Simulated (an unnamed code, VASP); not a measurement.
# Si3H (Si(100), buckled dimers): VASP beside the unnamed code, part 2 of 2

Wanted: the spread between two codes on one cell, functional and k mesh.  The structure shown is the end of the VASP relaxation below.

VASP 6.6.1 and the unnamed code.

So far. Step 4 (Differences): The forces differ by 4.1 meV/Å r.m.s., which is 2.6 % of the r.m.s. force of 0.16 eV/Å (both taken over all components, held atoms included).

## (5) the unnamed code: single point, PBE

Level of this step: the unnamed code beside VASP: Kohn-Sham DFT, plane waves, PBE (unnamed code).

A single point gives forces, pressure and levels at one fixed geometry, so differences don't come from the geometry; what else differs is listed under the comparison.

input.yaml reads:

```yaml
crystal:
  lattice:
    - [7.7074639149, 0.0, 0.0]
    - [0.0, 7.7074639149, 0.0]
    - [0.0, 0.0, 26.4012189265]
  atoms:
    - { symbol: Si, position: [0.0, 0.0, 0.32205975] }
    - { symbol: Si, position: [0.5, 0.0, 0.32205975] }
    - { symbol: Si, position: [0.0, 0.5, 0.32205975] }
    - { symbol: Si, position: [0.5, 0.5, 0.32205975] }
    - { symbol: Si, position: [0.25, 0.0, 0.37366722] }
    - { symbol: Si, position: [0.75, 0.0, 0.37366722] }
    - { symbol: Si, position: [0.25, 0.5, 0.37366722] }
    - { symbol: Si, position: [0.75, 0.5, 0.37366722] }
    - { symbol: Si, position: [0.25, 0.24894916, 0.4222496237] }
    - { symbol: Si, position: [0.75, 0.25105084, 0.4222496237] }
    - { symbol: Si, position: [0.25, 0.7488838393, 0.4275562625] }
    - { symbol: Si, position: [0.75, 0.7511161607, 0.4275562625] }
    - { symbol: Si, position: [0.0, 0.25, 0.471806196] }
    - { symbol: Si, position: [0.5, 0.25, 0.471806196] }
    - { symbol: Si, position: [0.0, 0.75, 0.4808300252] }
    - { symbol: Si, position: [0.5, 0.75, 0.4808300252] }
    - { symbol: Si, position: [0.0147675366, 0.0119098975, 0.5289876899] }
    - { symbol: Si, position: [0.4852324634, 0.0119098975, 0.5289876899] }
    - { symbol: Si, position: [0.9852324634, 0.4880901025, 0.5289876899] }
    - { symbol: Si, position: [0.5147675366, 0.4880901025, 0.5289876899] }
    - { symbol: Si, position: [0.25, 0.0805750021, 0.5845167205] }
    - { symbol: Si, position: [0.75, 0.1269515065, 0.557215179] }
    - { symbol: Si, position: [0.25, 0.3730484935, 0.557215179] }
    - { symbol: Si, position: [0.75, 0.4194249979, 0.5845167205] }
    - { symbol: H, position: [0.0, 0.14305614, 0.28407779] }
    - { symbol: H, position: [0.0, 0.85694386, 0.28407779] }
    - { symbol: H, position: [0.5, 0.14305614, 0.28407779] }
    - { symbol: H, position: [0.5, 0.85694386, 0.28407779] }
    - { symbol: H, position: [0.0, 0.64305614, 0.28407779] }
    - { symbol: H, position: [0.0, 0.35694386, 0.28407779] }
    - { symbol: H, position: [0.5, 0.64305614, 0.28407779] }
    - { symbol: H, position: [0.5, 0.35694386, 0.28407779] }
hamiltonian:
  xc: pbe
  pseudopotentials: { kind: paw }
kpoints:
  mp_grid: { grid: [3, 3, 1] }
scf:
  occupations: { method: gaussian, width: 0.05 }
  n_extra_bands: 12
efield:
  axis: 3
  dipole_correction: true
  ramp_width: 0.04
output:
  forces: true
  eigenvalues: true
```

Launch:

```
$ dft run input.yaml --threads 8 --pin off --max-ram 18432MiB --backend cpu --events-out ev --progress --plain --runs-dir out
```

Numbers of over 12 decimals in the logs are rounded to 6 here.

Log:

```text
[...]
Crystal: 32 atoms, lattice volume = 1568.364 Å³
Basis set: ecut = 420 eV, 30581 PW (Γ), exchange–correlation on 108×108×360 points (8 copies of the dense FFT grid, shifted against one another)
Bands: 64, of which v1, the nominal top of the filled ones, is band 52 counted from 1 (51 counted from 0)
Symmetry: 4 space group operations
[...]
k-point 1: bands = [... 48 lower, -2.1126, -1.9429, -1.8012, -1.7585, -1.2565, -0.5160, 0.0546, 0.2103, ... 8 higher]
  k-point 2: bands = [... 48 lower, -2.2289, -2.1566, -2.0285, -1.6819, -0.7479, -0.5984, 0.0484, 0.2407, ... 8 higher]
  k-point 3: bands = [... 48 lower, -2.5888, -2.5433, -1.8961, -1.5957, -0.5799, -0.4012, 0.3565, 0.5537, ... 8 higher]
[key lines of the parts left out:]
SCF converged after 9 iterations
Free energy (F): -15379.704450 eV
Fermi energy:    -1.477246 eV
Dipole field:    D = -0.002982 V/Å  (p = -0.025850 e·Å, saw-weighted, corrected)
Work function:   Φ+ = 5.0124 eV   Φ− = 4.9337 eV
```

Wall time 12 s (8 threads of Arm Neoverse N1, shared host); peak memory 2.2 GiB.

## (6) VASP: single point, PBE

The same cell, functional, mesh and smearing now go to VASP, with its own data sets and cutoff.

INCAR reads:

```
SYSTEM = Si3H
PREC = Normal
ENCUT = 400
EDIFF = 1E-05
NELM = 120
ISMEAR = 0
SIGMA = 0.05
LREAL = Auto
ALGO = Fast
GGA = PE
NBANDS = 80
LORBIT = 11
LWAVE = .FALSE.
LCHARG = .FALSE.
KPAR = 4
NCORE = 2
IDIPOL = 3
LDIPOL = .TRUE.
DIPOL = 0.5 0.5 0.408
```

POSCAR reads:

```
Si3H
1.0
    7.7074639149      0.0000000000      0.0000000000
    0.0000000000      7.7074639149      0.0000000000
    0.0000000000      0.0000000000     26.4012189265
Si H
24 8
Direct
    0.0000000000      0.0000000000      0.3220597500
    0.5000000000      0.0000000000      0.3220597500
    0.0000000000      0.5000000000      0.3220597500
    0.5000000000      0.5000000000      0.3220597500
    0.2500000000      0.0000000000      0.3736672200
    0.7500000000      0.0000000000      0.3736672200
    0.2500000000      0.5000000000      0.3736672200
    0.7500000000      0.5000000000      0.3736672200
    0.2500000000      0.2489491600      0.4222496237
    0.7500000000      0.2510508400      0.4222496237
    0.2500000000      0.7488838393      0.4275562625
    0.7500000000      0.7511161607      0.4275562625
    0.0000000000      0.2500000000      0.4718061960
    0.5000000000      0.2500000000      0.4718061960
    0.0000000000      0.7500000000      0.4808300252
    0.5000000000      0.7500000000      0.4808300252
    0.0147675366      0.0119098975      0.5289876899
    0.4852324634      0.0119098975      0.5289876899
    0.9852324634      0.4880901025      0.5289876899
    0.5147675366      0.4880901025      0.5289876899
    0.2500000000      0.0805750021      0.5845167205
    0.7500000000      0.1269515065      0.5572151790
    0.2500000000      0.3730484935      0.5572151790
    0.7500000000      0.4194249979      0.5845167205
    0.0000000000      0.1430561400      0.2840777900
    0.0000000000      0.8569438600      0.2840777900
    0.5000000000      0.1430561400      0.2840777900
    0.5000000000      0.8569438600      0.2840777900
    0.0000000000      0.6430561400      0.2840777900
    0.0000000000      0.3569438600      0.2840777900
    0.5000000000      0.6430561400      0.2840777900
    0.5000000000      0.3569438600      0.2840777900
```

KPOINTS reads:

```
Automatic mesh
0
Gamma
3 3 1
0 0 0
```

PAW data sets: Si and H (PBE family, release 64).

Launch:

```
$ mpirun -np 8 vasp_std
```

Log:

```text
[... set-up lines as in an earlier step ...]
 entering main loop
       N       E                     dE             d eps       ncg     rms          rms(c)
DAV:   1     0.456469027272E+03    0.45647E+03   -0.28295E+04   640   0.757E+02
DAV:   2    -0.999626701478E+02   -0.55643E+03   -0.53437E+03   888   0.164E+02
DAV:   3    -0.154104673722E+03   -0.54142E+02   -0.53332E+02   760   0.504E+01
DAV:   4    -0.155945409245E+03   -0.18407E+01   -0.18338E+01   920   0.111E+01
[...]
RMM:  21    -0.150538688919E+03   -0.24743E-04   -0.14096E-06   438   0.291E-03    0.615E-04
RMM:  22    -0.150538704060E+03   -0.15142E-04   -0.76245E-07   374   0.243E-03    0.335E-04
RMM:  23    -0.150538711704E+03   -0.76435E-05   -0.71747E-07   348   0.221E-03
   1 F= -.15053871E+03 E0= -.15053868E+03  d E =-.650845E-04
```

OUTCAR, selected parts (step 6):

```text
  Total        1.0815694     10.9830641     -1.6860006      0.0000000      0.0000000      0.0000000
  in kB        1.1048874     11.2198518     -1.7223497      0.0000000      0.0000000      0.0000000
  external PRESSURE =       3.5341298 kB  Pullay stress =       0.0000000 kB

 POSITION                                       TOTAL-FORCE (eV/Angst)
 -----------------------------------------------------------------------------------
      0.00000      0.00000      8.50277         0.003092     -0.158655     -0.380536
      3.85373      0.00000      8.50277        -0.003092     -0.158655     -0.380536
      0.00000      3.85373      8.50277        -0.003092      0.158655     -0.380536
      3.85373      3.85373      8.50277         0.003092      0.158655     -0.380536
      1.92687      0.00000      9.86527         0.000000     -0.459783     -0.375587
      5.78060      0.00000      9.86527         0.000000     -0.311465     -0.358737
      1.92687      3.85373      9.86527         0.000000      0.311465     -0.358737
      5.78060      3.85373      9.86527         0.000000      0.459783     -0.375587
      1.92687      1.91877     11.14790         0.000000     -0.020129     -0.027435
      5.78060      1.93497     11.14790         0.000000      0.020129     -0.027435
      1.92687      5.77200     11.28801         0.000000      0.003838     -0.025436
      5.78060      5.78920     11.28801         0.000000     -0.003838     -0.025436
      0.00000      1.92687     12.45626         0.000000      0.000000      0.156439
      3.85373      1.92687     12.45626         0.000000      0.000000      0.156439
[...]
-----------------------------------------------------------------------------------
    total drift:                                0.000000      0.000000      0.008910

  FREE ENERGIE OF THE ION-ELECTRON SYSTEM (eV)
  ---------------------------------------------------
  free  energy   TOTEN  =      -150.5387117039 eV

  energy  without entropy=     -150.5386466194  energy(sigma->0) =     -150.53867916

[... 2 parts as in an earlier step ...]

[... 1 further part left out ...]
[key lines of the parts left out:]
E-fermi :  -1.6127
```

## (7) Side by side

Both answers:

```
              quantity  unnamed  VASP  difference
gap on the k mesh (eV)   0.223  0.229      -0.006
```

Forces on 10 of the 32 atoms, picked by the larger force of the two programs (eV/Å; atoms numbered as in POSCAR):

```csv
atom,"unnamed code x, y, z","VASP x, y, z"
Si1,"0.003, -0.158, -0.384","0.003, -0.159, -0.381"
Si2,"-0.003, -0.158, -0.384","-0.003, -0.159, -0.381"
Si3,"-0.003, 0.158, -0.384","-0.003, 0.159, -0.381"
Si4,"0.003, 0.158, -0.384","0.003, 0.159, -0.381"
Si5,"0.000, -0.461, -0.375","0.000, -0.460, -0.376"
Si6,"0.000, -0.313, -0.358","0.000, -0.311, -0.359"
Si7,"0.000, 0.313, -0.358","0.000, 0.311, -0.359"
Si8,"0.000, 0.461, -0.375","0.000, 0.460, -0.376"
H25,"0.005, 0.106, 0.313","0.005, 0.105, 0.318"
H27,"-0.005, 0.106, 0.313","-0.005, 0.105, 0.318"
```

The forces differ by 4.2 meV/Å r.m.s., which is 2.5 % of the r.m.s. force of 0.17 eV/Å (both taken over all components).

## (8) Outcome

- r.m.s. force difference (single point, PBE with D3(BJ)): 4.1 meV/Å
- r.m.s. force difference (single point, PBE): 4.2 meV/Å

**Reading.** The r.m.s. force difference is 4.2 meV/Å (single point, PBE), within the 12 meV/Å picked in this series as the mark of a large difference. How closely two codes agree says nothing of how well the functional describes the real material.

[Lines on the potential files, build, host, timing and source positions are cut from VASP's logs without a mark.]

[Logs are printed without paths, hosts, clocks, repeated set-up lines and the standing remarks that a program may print on its own settings, such as how far it seeks lower states.]

[Hosts, paths, dates, database ids (printed as entryN), source tags and the programs' standing remarks are cut or masked in the printed files.]
